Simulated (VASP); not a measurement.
Method: r2SCAN meta-GGA, VASP's PBE PAW potentials (set 64) (plane waves; VASP).

VASP ran on this input.

**INCAR**
```
SYSTEM = GaSe
PREC = Accurate
ENCUT = 400
EDIFF = 1E-6
NELM = 100
ALGO = Normal
LREAL = .FALSE.
LASPH = .TRUE.
ISMEAR = 0
SIGMA = 0.05
METAGGA = R2SCAN
LMIXTAU = .TRUE.
LMAXMIX = 4
LWAVE = .FALSE.
LCHARG = .FALSE.
IBRION = 2
ISIF = 3
NSW = 60
EDIFFG = -0.02
```

POSCAR:
```
GaSe
1.0
  3.7591880928   0.0000000000   0.0000000000
 -1.8795940464   3.2555524852   0.0000000000
  0.0000000000   0.0000000000  16.5083629994
Ga Se
4 4
Direct
  1.0000000000   1.0000000000   0.0735453595
  1.0000000000   1.0000000000   0.9264546405
  0.6666670000   0.3333330000   0.4264769566
  0.6666670000   0.3333330000   0.5735230434
  0.6666670000   0.3333330000   0.8557135498
  0.6666670000   0.3333330000   0.1442864502
  0.3333330000   0.6666670000   0.6442560311
  0.3333330000   0.6666670000   0.3557439689
```

**KPOINTS**
```
Regular mesh
0
Gamma
6 6 2
0 0 0
```

POTCAR, in this order: Ga_d Se (PBE.64 set). Program: vasp_std.

Q: Predict the energy per atom (σ→0), volume per atom, band gap (on the k-mesh).

A: 
```json
{
 "energy per atom (σ→0)": "-13.562 eV/atom",
 "band gap (on the k-mesh)": "1.51 eV",
 "volume_per_atom": "25.38 Å^3/atom"
}
```

File OSZICAR:
```
...
DAV:   6    -0.108496042750E+03    0.41341E-04   -0.64420E-05  1351   0.515E-02    0.496E-03
DAV:   7    -0.108496115840E+03   -0.73090E-04   -0.28165E-05  1305   0.321E-02    0.120E-03
DAV:   8    -0.108496107122E+03    0.87176E-05   -0.42032E-06  1063   0.135E-02    0.110E-03
DAV:   9    -0.108496120746E+03   -0.13624E-04   -0.13519E-06   925   0.759E-03    0.361E-04
DAV:  10    -0.108496116600E+03    0.41456E-05   -0.48139E-07   901   0.487E-03    0.171E-04
DAV:  11    -0.108496120321E+03   -0.37206E-05   -0.10679E-07   765   0.267E-03    0.120E-04
DAV:  12    -0.108496119565E+03    0.75562E-06   -0.33744E-08   765   0.143E-03
   4 F= -.10849612E+03 E0= -.10849612E+03  d E =-.294267E-03
```

The structure comes from a computed database's GaSe entry (P-6m2); how it stands against other phases isn't given here. This run relaxes it. Symmetry was kept, so distortions that lower it aren't found. The start is the result of an earlier pass.
